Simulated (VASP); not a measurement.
Computed with optB88-vdW, VASP's PBE PAW potentials (set 64) (plane waves; VASP).

The input files of a VASP run:

File POSCAR:
```
Mg2Sn
4.7890140
  0.0000000000   0.7071068384   0.7071068384
  0.7071068384   0.0000000000   0.7071068384
  0.7071068384   0.7071068384   0.0000000000
Mg Sn
2 1
Cartesian
  0.3535534192   0.3535534192   0.3535534192
  1.0606602577   1.0606602577   1.0606602577
  0.7071068384   1.4142136769   0.7071068384
```

KPOINTS:
```
k-points along high-symmetry lines
15
Line-mode
Reciprocal
  0.000000   0.000000   0.000000 ! GAMMA
  0.500000   0.000000   0.500000 ! X

  0.500000   0.000000   0.500000 ! X
  0.625000   0.250000   0.625000 ! U

  0.375000   0.375000   0.750000 ! K
  0.000000   0.000000   0.000000 ! GAMMA

  0.000000   0.000000   0.000000 ! GAMMA
  0.500000   0.500000   0.500000 ! L

  0.500000   0.500000   0.500000 ! L
  0.500000   0.250000   0.750000 ! W

  0.500000   0.250000   0.750000 ! W
  0.500000   0.000000   0.500000 ! X
```

### INCAR
```
! general
SYSTEM   = Mg2Sn
PREC     = Accurate
ENCUT    = 520
LREAL    = .FALSE.
LASPH    = .TRUE.
ICHARG   = 11

! electronic loop
EDIFF    = 1E-7
NELM     = 100
ALGO     = Normal
LMAXMIX  = 4

! smearing
ISMEAR   = 0
SIGMA    = 0.05

! functional
GGA      = BO
LUSE_VDW = .TRUE.
AGGAC    = 0.0
PARAM1   = 0.1833333333
PARAM2   = 0.22

! output
LWAVE    = .FALSE.
LCHARG   = .FALSE.
LORBIT   = 11
```

POTCAR, in this order: Mg Sn_d (PBE.64 set). Program: vasp_std. Read from the step before: CHGCAR.

The run wrote:

### OSZICAR
```
       N       E                     dE             d eps       ncg     rms          rms(c)
DAV:   1     0.954213794671E+02    0.95421E+02   -0.84702E+03  2350   0.142E+03
DAV:   2     0.679761134904E+01   -0.88624E+02   -0.86437E+02  2400   0.314E+02
DAV:   3     0.227154683218E+00   -0.65705E+01   -0.63910E+01  3012   0.824E+01
DAV:   4     0.595222799525E-01   -0.16763E+00   -0.16662E+00  2749   0.141E+01
DAV:   5     0.527799869026E-01   -0.67423E-02   -0.67404E-02  3425   0.257E+00
DAV:   6     0.526002129666E-01   -0.17977E-03   -0.17977E-03  2996   0.337E-01
DAV:   7     0.525968772513E-01   -0.33357E-05   -0.33360E-05  3467   0.451E-02
DAV:   8     0.525968409272E-01   -0.36324E-07   -0.36158E-07  2810   0.488E-03
   1 F= 0.52596841E-01 E0= 0.55487027E-01  d E =-.578037E-02
```

### OUTCAR
```
 val. band max:        4.1375583889   @ k =   0.0357   0.0357   0.0357

 cond. band min:       4.1457485192   @ k =   0.5268   0.0536   0.5268



 k-point     1 :       0.0000    0.0000    0.0000
  band No.  band energies     occupation
      1     -16.7292      2.00000
      2     -16.7292      2.00000
      3     -16.7292      2.00000
      4     -16.6880      2.00000
      5     -16.6880      2.00000
      6      -4.9243      2.00000
      7       4.1552      0.65119
      8       4.1552      0.65119
      9       4.1552      0.65113
     10       5.5603      0.00000
     11       6.3744      0.00000
     12       6.3744      0.00000
     13       6.3744      0.00000

 k-point     2 :       0.0357    0.0000    0.0357
  band No.  band energies     occupation
      1     -16.7292      2.00000
      2     -16.7291      2.00000
      3     -16.7291      2.00000
      4     -16.6881      2.00000
      5     -16.6880      2.00000
      6      -4.9107      2.00000
      7       3.9985      1.99993
      8       4.0932      1.80731
      9       4.0932      1.80730
     10       5.7255      0.00000
     11       6.2860      0.00000
     12       6.4576      0.00000
     13       6.4576      0.00000

 k-point     3 :       0.0714    0.0000    0.0714
  band No.  band energies     occupation
      1     -16.7293      2.00000
      2     -16.7288      2.00000
      3     -16.7288      2.00000
      4     -16.6882      2.00000
      5     -16.6879      2.00000
      6      -4.8698      2.00000
      7       3.6516      2.00000
      8       3.9311      2.00000
      9       3.9311      2.00000
     10       6.0711      0.00000
     11       6.0905      0.00000
     12       6.6826      0.00000
     13       6.6826      0.00000

 k-point     4 :       0.1071    0.0000    0.1071
  band No.  band energies     occupation
      1     -16.7295      2.00000
      2     -16.7284      2.00000
      3     -16.7284      2.00000
      4     -16.6883      2.00000
...
```

The density is held fixed in this step, so its total energy and stress have no physical meaning. Unless said otherwise, spin-orbit coupling is left out, though it shifts the bands of the heavy elements here.

The compound is Mg2Sn in the antifluorite structure. It was relaxed first.
